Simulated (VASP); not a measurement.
The input files of a VASP run:

File POSCAR:
```
CdF2
1.0
  0.0000000000   2.7875631018   2.7875631018
  2.7463675880   0.0411955138   2.7463675880
  2.7463675880   2.7463675880   0.0411955138
Cd F
1 2
Direct
  0.0000000000   0.0000000000   1.0000000000
  0.2500000000   0.2500000000   0.2500000000
  0.7500000000   0.7500000000   0.7500000000
```

**INCAR**
```
ALGO=Normal
EDIFF=1E-7
EDIFFG=-0.01
ENCUT=600
GGA=PE
IBRION=2
ISIF=2
ISMEAR=0
LASPH=T
LCHARG=F
LMAXMIX=4
LREAL=F
LWAVE=F
NELM=100
NSW=30
PREC=Accurate
SIGMA=0.05
SYSTEM=CdF2
```

File KPOINTS:
```
Regular mesh
0
Gamma
6 6 6
0 0 0
```

POTCAR, in this order: Cd F (PBE.64 set). Program: vasp_std.

Translate this PBE calculation to Quantum ESPRESSO's pw.x.

One equivalent input (not run):
```
&CONTROL
  calculation = 'relax'
  pseudo_dir = './pseudo'
  outdir = './out'
  tprnfor = .true.
  tstress = .true.
  nstep = 30
  forc_conv_thr = 0.00039
/
&SYSTEM
  ibrav = 0
  nat = 3
  ntyp = 2
  ecutwfc = 102
  occupations = 'smearing'
  smearing = 'gaussian'
  degauss = 0.003675
  input_dft = 'pbe'
/
&ELECTRONS
  conv_thr = 7.3e-09
  electron_maxstep = 100
/
&IONS
/
ATOMIC_SPECIES
  Cd 112.414 Cd.upf
  F 18.998 F.upf
CELL_PARAMETERS angstrom
     0.0000000    2.7875631    2.7875631
     2.7463676    0.0411955    2.7463676
     2.7463676    2.7463676    0.0411955
ATOMIC_POSITIONS crystal
  Cd   0.0000000  0.0000000  1.0000000
  F    0.2500000  0.2500000  0.2500000
  F    0.7500000  0.7500000  0.7500000
K_POINTS automatic
  6 6 6 0 0 0
```
Limits of the translation: the potentials are each code's own (VASP's PAW set, PseudoDojo norm-conserving files in pw.x), so ENCUT and ecutwfc are chosen apart and not converted; conv_thr bounds pw.x's estimated SCF error, while EDIFF bounds the energy change between steps; forc_conv_thr acts on force components and is met together with etot_conv_thr.

The compound is CdF2 in the fluorite structure. This cell was strained or had an atom moved on purpose. Symmetry was kept, so distortions that lower it aren't found.
